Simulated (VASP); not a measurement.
Input:

```yaml
crystal:
  lattice:
    - [0.00000, 3.36179, 3.36179]
    - [3.36179, 0.00000, 3.36179]
    - [3.36179, 3.36179, 0.00000]
  atoms:
    - { symbol: Sr, position: [0.00000, 0.00000, 0.00000] }
    - { symbol: Te, position: [0.47769, 0.47769, 0.52231] }
```

The numbers are results of PBE GGA, VASP's PBE PAW potentials (set 64) (plane waves; VASP), not measurements. Settings: 480 eV cut-off, 6×6×6 Γ-centred mesh, Gaussian smearing of 0.050 eV, potentials Sr_sv Te.

What does the run give for the energy per atom (σ→0), largest force?

```json
{
  "energy per atom (σ→0)": "-4.120 eV/atom",
  "largest_force": "0.373 eV/Å"
}
```

The absolute energy has meaning only against runs of the same code, potentials and settings.

The compound is SrTe in the rock salt structure. This cell was strained or had an atom moved on purpose.
